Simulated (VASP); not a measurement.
Computed with PBE GGA, VASP's PBE PAW potentials (set 64) (plane waves; VASP 6.6.1).

Input for VASP

**KPOINTS**
```
Automatic mesh
0
Gamma
6 6 6
0 0 0
```

**INCAR**
```
ALGO=Normal
EDIFF=1E-6
EDIFFG=-0.02
ENCUT=500
GGA=PE
IBRION=2
ISIF=3
ISMEAR=0
LASPH=.TRUE.
LCHARG=.FALSE.
LMAXMIX=4
LREAL=.FALSE.
LWAVE=.FALSE.
NELM=100
NSW=40
PREC=Accurate
PSTRESS=100
SIGMA=0.05
SYSTEM=ZnGeP2
```

**POSCAR**
```
ZnGeP2
1.0
 -2.6556042408   2.6556042408   5.2321835582
  2.6556042408  -2.6556042408   5.2321835582
  2.6556042408   2.6556042408  -5.2321835582
Zn Ge P
2 2 4
Cart
  2.6556042408  -2.6556042408   5.2321835582
  0.0000000000   2.6556042408   2.6160917791
  0.0000000000   0.0000000000   5.2321835582
  2.6556042408   0.0000000000   2.6160917791
  1.3214944872   1.3278021204   6.5402294477
  1.3278021204  -1.3214944872   3.9241376687
  1.3341097536   1.3278021204   1.3080458896
  1.3278021204   3.9770987280  -1.3080458896
```

POTCAR, in this order: Zn Ge_d P (PBE.64 set). Program: vasp_std.

Predict the energy per atom (σ→0, without the PV term) and band gap (on the k-mesh).

```
Quantity                           Value
------------------------  --------------
energy per atom (σ→0)     -4.262 eV/atom
band gap (on the k-mesh)         1.15 eV
```

### OSZICAR
```
...
DAV:   9    -0.340931054622E+02    0.47605E-02   -0.35357E-02  3442   0.149E+00    0.198E-01
DAV:  10    -0.340931556651E+02   -0.50203E-04   -0.39366E-03  3145   0.759E-01    0.126E-01
DAV:  11    -0.340933719680E+02   -0.21630E-03   -0.68606E-04  3071   0.236E-01    0.720E-02
DAV:  12    -0.340934463759E+02   -0.74408E-04   -0.12692E-04  2913   0.141E-01    0.138E-02
DAV:  13    -0.340934591785E+02   -0.12803E-04   -0.37852E-05  2791   0.385E-02    0.750E-03
DAV:  14    -0.340934603133E+02   -0.11348E-05   -0.16312E-06  2007   0.136E-02    0.288E-03
DAV:  15    -0.340934609687E+02   -0.65542E-06   -0.16178E-06  1721   0.637E-03
   1 F= -.24881352E+02 E0= -.24881352E+02  d E =-.248814E+02
```

The compound is ZnGeP2 in the chalcopyrite structure. It was relaxed first under an external pressure of 10 GPa. F and E0 on the last line of the OSZICAR are enthalpies: they include the PV term, which the energies on the DAV lines don't.
